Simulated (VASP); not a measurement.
Method: PBEsol GGA, VASP's PBE PAW potentials (set 64) (plane waves; VASP).

VASP ran on this input.

**POSCAR**
```
Zn4O2S2
1
    1.7634402845    -3.0543683133    -0.0000000000
    1.7634402845     3.0543683133     0.0000000000
   -0.0000000000     0.0000000000    11.3993469963
Zn S O
4 2 2
Direct
  0.6666670000   0.3333330000   0.2524237288
  0.3333330000   0.6666670000   0.9653105432
  0.6666670000   0.3333330000   0.7516605741
  0.3333330000   0.6666670000   0.5377136950
  0.6666670000   0.3333330000   0.4537820027
  0.3333330000   0.6666670000   0.1695894503
  0.6666670000   0.3333330000   0.9232979827
  0.3333330000   0.6666670000   0.7102220233
```

### KPOINTS
```
Automatic mesh
0
Gamma
9 9 3
0 0 0
```

INCAR:
```
# general
SYSTEM =Zn4O2S2
PREC   =Accurate
ENCUT  =520
LREAL  =.FALSE.
LASPH  =.TRUE.

# electronic loop
EDIFF  =1E-6
NELM   =100
ALGO   =Normal
LMAXMIX=4

# smearing
ISMEAR =1
SIGMA  =0.1

# functional
GGA    =PS

# ions
IBRION =2
NSW    =60
ISIF   =3
EDIFFG =-0.02

# output
LWAVE  =.FALSE.
LCHARG =.FALSE.
```

POTCAR, in this order: Zn S O (PBE.64 set). Program: vasp_std.

The run wrote:

OSZICAR:
```
...
DAV:  11    -0.336075850130E+02    0.94092E-03   -0.22815E-02  4178   0.139E+00    0.276E-01
DAV:  12    -0.336074360809E+02    0.14893E-03   -0.40046E-03  3125   0.470E-01    0.214E-01
DAV:  13    -0.336070960237E+02    0.34006E-03   -0.12131E-03  3505   0.257E-01    0.850E-02
DAV:  14    -0.336070148931E+02    0.81131E-04   -0.39749E-04  3626   0.184E-01    0.305E-02
DAV:  15    -0.336070132736E+02    0.16195E-05   -0.11159E-04  3494   0.854E-02    0.962E-03
DAV:  16    -0.336070148189E+02   -0.15453E-05   -0.14700E-05  3862   0.623E-02    0.714E-03
DAV:  17    -0.336070150739E+02   -0.25498E-06   -0.11158E-05  2996   0.478E-02    0.445E-03
DAV:  18    -0.336070150535E+02    0.20387E-07   -0.10595E-06  1528   0.129E-02
   1 F= -.33607015E+02 E0= -.33606963E+02  d E =-.336070E+02
       N       E                     dE             d eps       ncg     rms          rms(c)
DAV:   1    -0.336076714649E+02   -0.65639E-03   -0.12990E-01  2701   0.201E+00    0.180E-01
DAV:   2    -0.336076994887E+02   -0.28024E-04   -0.42005E-03  3356   0.625E-01    0.849E-02
DAV:   3    -0.336075958643E+02    0.10362E-03   -0.28784E-04  3454   0.164E-01    0.534E-02
DAV:   4    -0.336075520380E+02    0.43826E-04   -0.83723E-05  4132   0.179E-01    0.141E-02
DAV:   5    -0.336075555093E+02   -0.34713E-05   -0.74479E-05  3377   0.743E-02    0.111E-02
DAV:   6    -0.336075566634E+02   -0.11541E-05   -0.15340E-05  2821   0.421E-02    0.998E-03
DAV:   7    -0.336075565091E+02    0.15421E-06   -0.82068E-07  1564   0.256E-02
   2 F= -.33607557E+02 E0= -.33607508E+02  d E =-.541456E-03
       N       E                     dE             d eps       ncg     rms          rms(c)
DAV:   1    -0.336075789416E+02   -0.22278E-04   -0.66626E-03  2691   0.457E-01    0.408E-02
DAV:   2    -0.336075808193E+02   -0.18776E-05   -0.22051E-04  3260   0.122E-01    0.197E-02
DAV:   3    -0.336075755199E+02    0.52994E-05   -0.12059E-05  3801   0.502E-02    0.122E-02
DAV:   4    -0.336075733958E+02    0.21241E-05   -0.51381E-06  2897   0.390E-02    0.358E-03
DAV:   5    -0.336075737275E+02   -0.33169E-06   -0.57419E-06  2809   0.185E-02
   3 F= -.33607574E+02 E0= -.33607526E+02  d E =-.558674E-03
       N       E                     dE             d eps       ncg     rms          rms(c)
DAV:   1    -0.336085196525E+02   -0.94626E-03   -0.34345E-02  3223   0.164E+00    0.225E-01
DAV:   2    -0.336078684291E+02    0.65122E-03   -0.42660E-03  3323   0.911E-01    0.989E-02
DAV:   3    -0.336077433810E+02    0.12505E-03   -0.20568E-04  3853   0.161E-01    0.547E-02
DAV:   4    -0.336076934849E+02    0.49896E-04   -0.93465E-05  3150   0.898E-02    0.146E-02
DAV:   5    -0.336076923969E+02    0.10880E-05   -0.28093E-05  3398   0.560E-02    0.713E-03
DAV:   6    -0.336076925248E+02   -0.12786E-06   -0.43046E-06  2518   0.371E-02
   4 F= -.33607693E+02 E0= -.33607647E+02  d E =-.118797E-03
       N       E                     dE             d eps       ncg     rms          rms(c)
DAV:   1    -0.336077924105E+02   -0.10001E-03   -0.36345E-03  3223   0.532E-01    0.736E-02
DAV:   2    -0.336077219901E+02    0.70420E-04   -0.44299E-04  3323   0.295E-01    0.318E-02
DAV:   3    -0.336077086245E+02    0.13366E-04   -0.22579E-05  3901   0.566E-02    0.176E-02
DAV:   4    -0.336077032836E+02    0.53409E-05   -0.98732E-06  3142   0.329E-02    0.490E-03
DAV:   5    -0.336077030890E+02    0.19465E-06   -0.28386E-06  2076   0.213E-02
   5 F= -.33607703E+02 E0= -.33607658E+02  d E =-.129361E-03
       N       E                     dE             d eps       ncg     rms          rms(c)
DAV:   1    -0.336080312865E+02   -0.32800E-03   -0.14426E-02  3220   0.106E+00    0.146E-01
DAV:   2    -0.336077569948E+02    0.27429E-03   -0.17750E-03  3315   0.591E-01    0.640E-02
DAV:   3    -0.336077041296E+02    0.52865E-04   -0.86504E-05  3853   0.104E-01    0.353E-02
DAV:   4    -0.336076831137E+02    0.21016E-04   -0.39202E-05  3102   0.573E-02    0.936E-03
DAV:   5    -0.336076826199E+02    0.49380E-06   -0.11640E-05  3347   0.342E-02    0.454E-03
DAV:   6    -0.336076826609E+02   -0.40982E-07   -0.14234E-06  1541   0.220E-02
   6 F= -.33607683E+02 E0= -.33607639E+02  d E =-.108933E-03
       N       E                     dE             d eps       ncg     rms          rms(c)
DAV:   1    -0.336079097304E+02   -0.22711E-03   -0.87018E-03  3220   0.827E-01    0.113E-01
DAV:   2    -0.336077468440E+02    0.16289E-03   -0.10896E-03  3312   0.461E-01    0.500E-02
DAV:   3    -0.336077157411E+02    0.31103E-04   -0.52252E-05  3853   0.793E-02    0.276E-02
DAV:   4    -0.336077036276E+02    0.12114E-04   -0.23766E-05  3088   0.435E-02    0.724E-03
DAV:   5    -0.336077035357E+02    0.91866E-07   -0.68839E-06  3141   0.253E-02
   7 F= -.33607704E+02 E0= -.33607659E+02  d E =-.129808E-03
       N       E                     dE             d eps       ncg     rms          rms(c)
DAV:   1    -0.336080474416E+02   -0.34381E-03   -0.24097E-02  2684   0.101E+00    0.124E-01
DAV:   2    -0.336078502894E+02    0.19715E-03   -0.11328E-03  3441   0.453E-01    0.663E-02
DAV:   3    -0.336077883956E+02    0.61894E-04   -0.10201E-04  3237   0.144E-01    0.322E-02
DAV:   4    -0.336077703351E+02    0.18061E-04   -0.45274E-05  3338   0.930E-02    0.867E-03
DAV:   5    -0.336077709283E+02   -0.59319E-06   -0.12249E-05  2874   0.389E-02    0.523E-03
DAV:   6    -0.336077709137E+02    0.14541E-07   -0.13347E-06  1522   0.175E-02
   8 F= -.33607771E+02 E0= -.33607727E+02  d E =-.673780E-04
       N       E                     dE             d eps       ncg     rms          rms(c)
DAV:   1    -0.336078412823E+02   -0.70354E-04   -0.51233E-03  2687   0.471E-01    0.573E-02
DAV:   2    -0.336077988896E+02    0.42393E-04   -0.23985E-04  3441   0.210E-01    0.306E-02
DAV:   3    -0.336077857182E+02    0.13171E-04   -0.22343E-05  3194   0.690E-02    0.149E-02
DAV:   4    -0.336077820549E+02    0.36633E-05   -0.97060E-06  3100   0.454E-02    0.402E-03
DAV:   5    -0.336077822164E+02   -0.16154E-06   -0.26832E-06  2068   0.187E-02
   9 F= -.33607782E+02 E0= -.33607738E+02  d E =-.786807E-04
       N       E                     dE             d eps       ncg     rms          rms(c)
DAV:   1    -0.336079930302E+02   -0.21098E-03   -0.20459E-02  2684   0.936E-01    0.114E-01
DAV:   2    -0.336078262867E+02    0.16674E-03   -0.96427E-04  3441   0.416E-01    0.613E-02
DAV:   3    -0.336077735831E+02    0.52704E-04   -0.85147E-05  3223   0.133E-01    0.299E-02
DAV:   4    -0.336077582127E+02    0.15370E-04   -0.38861E-05  3309   0.844E-02    0.793E-03
DAV:   5    -0.336077587567E+02   -0.54403E-06   -0.10517E-05  2854   0.354E-02    0.480E-03
DAV:   6    -0.336077587459E+02    0.10852E-07   -0.11223E-06  1519   0.164E-02
  10 F= -.33607759E+02 E0= -.33607715E+02  d E =-.552102E-04
       N       E                     dE             d eps       ncg     rms          rms(c)
DAV:   1    -0.336079189321E+02   -0.16018E-03   -0.12570E-02  2690   0.735E-01    0.891E-02
DAV:   2    -0.336078175192E+02    0.10141E-03   -0.60307E-04  3441   0.326E-01    0.480E-02
DAV:   3    -0.336077849464E+02    0.32573E-04   -0.51412E-05  3218   0.102E-01    0.236E-02
DAV:   4    -0.336077744852E+02    0.10461E-04   -0.23644E-05  3322   0.641E-02    0.611E-03
DAV:   5    -0.336077746503E+02   -0.16510E-06   -0.63856E-06  2755   0.274E-02
  11 F= -.33607775E+02 E0= -.33607731E+02  d E =-.711146E-04
       N       E                     dE             d eps       ncg     rms          rms(c)
DAV:   1    -0.336077881916E+02   -0.13706E-04   -0.13080E-02  2672   0.626E-01    0.294E-02
DAV:   2    -0.336078131831E+02   -0.24991E-04   -0.30991E-04  2956   0.121E-01    0.143E-02
DAV:   3    -0.336078121988E+02    0.98433E-06   -0.86687E-06  3220   0.246E-02
  12 F= -.33607812E+02 E0= -.33607768E+02  d E =-.375484E-04
```

OUTCAR:
```
------------------------ aborting loop because EDIFF is reached ----------------------------------------
  FORCE on cell =-STRESS in cart. coord.  units (eV):
  Direction    XX          YY          ZZ          XY          YZ          ZX
  --------------------------------------------------------------------------------------
  Total       -0.0156530     -0.0156530     -0.0351955      0.0000000      0.0000000      0.0000000
  in kB       -0.2041585     -0.2041585     -0.4590470      0.0000000      0.0000000      0.0000000
  external PRESSURE =      -0.2891213 kB  Pullay stress =       0.0000000 kB
  volume of cell :      122.84
      direct lattice vectors                 reciprocal lattice vectors
     1.765979798 -3.058766881 -0.000000000     0.283128947 -0.163464566  0.000000000
     1.765979798  3.058766881  0.000000000     0.283128947  0.163464566 -0.000000000
     0.000000000  0.000000000 11.370456586     0.000000000 -0.000000000  0.087947216
 POSITION                                       TOTAL-FORCE (eV/Angst)
 -----------------------------------------------------------------------------------
      1.76598     -1.01959      2.86579         0.000000     -0.000000      0.005072
      1.76598      1.01959     10.97494         0.000000     -0.000000     -0.010909
      1.76598     -1.01959      8.54223        -0.000000      0.000000      0.004245
      1.76598      1.01959      6.11132        -0.000000     -0.000000     -0.001910
      1.76598     -1.01959      5.16831         0.000000     -0.000000     -0.002817
      1.76598      1.01959      1.92799        -0.000000      0.000000     -0.002110
      1.76598     -1.01959     10.49828        -0.000000     -0.000000     -0.003758
      1.76598      1.01959      8.08000         0.000000      0.000000      0.012188
 -----------------------------------------------------------------------------------
    total drift:                               -0.000002      0.000005     -0.001049
  FREE ENERGIE OF THE ION-ELECTRON SYSTEM (eV)
  ---------------------------------------------------
  free  energy   TOTEN  =       -33.6078121988 eV

  energy  without entropy=      -33.6076785442  energy(sigma->0) =      -33.60776765

 reached required accuracy - stopping structural energy minimisation
```
(Selected blocks of OUTCAR.)

CONTCAR:
```
Zn4O2S2
   1.00000000000000
     1.7659797982239096   -3.0587668807203481   -0.0000000000000000
     1.7659797982239096    3.0587668807203481    0.0000000000000000
     0.0000000000000000    0.0000000000000000   11.3704565864952674
  Zn              S               O
     4     2     2
Direct
     0.6666669999999968    0.3333330000000032    0.2520383727122736
     0.3333330000000032    0.6666669999999968    0.9652150990584155
     0.6666669999999968    0.3333330000000032    0.7512651511602145
     0.3333330000000032    0.6666669999999968    0.5374735015564818
     0.6666669999999968    0.3333330000000032    0.4545386445316477
     0.3333330000000032    0.6666669999999968    0.1695612120279220
     0.6666669999999968    0.3333330000000032    0.9232942385464660
     0.3333330000000032    0.6666669999999968    0.7106137805065765
```

**OUTCAR**
```
 val. band max:        2.5695778874   @ k =   0.0000   0.0000   0.0000

 cond. band min:       3.0993553018   @ k =   0.1111  -0.0000   0.0000


 Fermi energy:         2.6081128843

 k-point     1 :       0.0000    0.0000    0.0000
  band No.  band energies     occupation
      1     -15.9220      2.00000
      2     -15.3712      2.00000
      3     -11.4125      2.00000
      4     -10.8650      2.00000
      5      -4.5783      2.00000
      6      -4.4162      2.00000
      7      -4.3661      2.00000
      8      -4.3661      2.00000
      9      -4.3022      2.00000
     10      -4.3022      2.00000
     11      -4.1632      2.00000
     12      -4.1632      2.00000
     13      -4.0404      2.00000
     14      -4.0226      2.00000
     15      -4.0226      2.00000
     16      -3.8141      2.00000
     17      -3.8141      2.00000
     18      -3.7383      2.00000
     19      -3.6434      2.00000
     20      -3.6434      2.00000
     21      -3.2909      2.00000
     22      -3.2909      2.00000
     23      -3.2446      2.00000
     24      -3.1471      2.00000
     25      -3.1471      2.00000
     26      -1.0680      2.00000
     27      -0.9755      2.00000
     28       0.3375      2.00000
     29       0.3375      2.00000
     30       0.8739      2.00000
     31       0.8739      2.00000
     32       1.4314      2.00000
     33       2.0965      2.00000
     34       2.0966      2.00000
     35       2.4464      2.04454
     36       2.5696      1.60182
     37       2.5696      1.60163
     38       4.8892      0.00000
     39       6.3956      0.00000
     40       6.8616      0.00000
     41       8.1648      0.00000
     42       9.5566      0.00000
     43       9.5566      0.00000

 k-point     2 :       0.1111   -0.0000    0.0000
  band No.  band energies     occupation
      1     -15.8829      2.00000
      2     -15.3481      2.00000
      3     -11.3066      2.00000
      4     -10.7735      2.00000
      5      -4.5644      2.00000
...
```

The structure was generated: Zn4O2S2 was put into an ordered model structure (P3m1), which need not be its known phase. This run relaxes it. Symmetry was kept, so distortions that lower it aren't found. The start is the result of an earlier pass. The band edges that VASP prints don't bound a gap here: 72 electrons would fill 36 bands, but at Γ bands 36 and 37 are degenerate and both partly filled, so PBEsol gives no gap on this mesh. Semilocal functionals such as PBEsol underestimate gaps, so this doesn't show that the real material is a metal.
